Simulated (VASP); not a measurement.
VASP runs on TiAu$_{4}$ (atoms displaced from the space group 87 structure) share one base input (PBEsol GGA, plane waves, VASP's PBE PAW potentials (set 64)) and change the settings named in each case.

KPOINTS:
```
Automatic mesh
0
Gamma
5 5 4
0 0 0
```

**POSCAR**
```
TiAu4
1
   -3.2748300000     3.2748300000     1.9818300000
    3.2748300000    -3.2748300000     1.9818300000
    3.2748300000     3.2748300000    -1.9818300000
Ti Au
1 4
Direct
  0.0016540000   0.0083750000   0.0035100000
  0.7704300000   0.5887350000   0.3859600000
  0.2097530000   0.3931140000   0.5947150000
  0.6109360000   0.2160630000   0.8264630000
  0.4072270000   0.7937130000   0.1893520000
```

### INCAR
```
! general
SYSTEM   =  TiAu4
PREC     =  Accurate
ENCUT    =  300
LREAL    =  F
LASPH    =  T   ! aspherical one-centre terms

! electronic loop
EDIFF    =  1E-6
NELM     =  100   ! most electronic steps
ALGO     =  Normal   ! blocked Davidson
LMAXMIX  =  6   ! l cut-off of mixed one-centre charges

! smearing
ISMEAR   =  0
SIGMA    =  0.272

! functional
GGA      =  PS   ! PBEsol

! ions
ISIF     =  2   ! forces and stress, cell fixed

! output
LWAVE    =  F
LCHARG   =  F
```

POTCAR, in this order: Ti_sv Au (PBE.64 set). Program: vasp_std.

```json
[
 {"change": "base run", "E(σ→0) (eV/atom)": "-5.1160", "pressure (GPa)": "-3.99", "largest force (eV/Å)": "0.902", "−TS (eV)": "-0.0885"},
 {"change": "GGA removed, POTCAR Ti_sv Au (LDA.64 set)", "E(σ→0) (eV/atom)": "-5.5680", "pressure (GPa)": "-7.85", "largest force (eV/Å)": "0.831", "−TS (eV)": "-0.0905"},
 {"change": "GGA_COMPAT = .FALSE., LNONCOLLINEAR = .TRUE., LSORBIT = .TRUE., MAGMOM = 0.0 0.0 0.0 0.0 0.0 0.0 0.0 0.0 0.0 0.0 0.0 0.0 0.0 0.0 0.0, program vasp_ncl", "E(σ→0) (eV/atom)": "-5.3638", "pressure (GPa)": "-4.92", "largest force (eV/Å)": "0.876", "−TS (eV)": "-0.0873"},
 {"change": "KPOINTS 7×7×5 Γ-centred mesh", "E(σ→0) (eV/atom)": "-5.1174", "pressure (GPa)": "-3.99", "largest force (eV/Å)": "0.903", "−TS (eV)": "-0.0883"}
]
```
 Energies of different potentials or functionals have different zeros.  Unless said otherwise, spin-orbit coupling is left out, though it shifts the bands of the heavy elements here. At 300 eV the pressure can carry a Pulay error.

Left out are runs that ran out of time, are held back, or changed the cell or the kind of run, fixed moments of cells without a moment, rows past the twelfth, gaps on odd meshes, pressures of charged cells and columns that move by less than the noise.

The structure comes from a computed database's TiAu4 entry; how it stands against other phases isn't given here. The cell was not relaxed at this level, its atoms were moved at random.
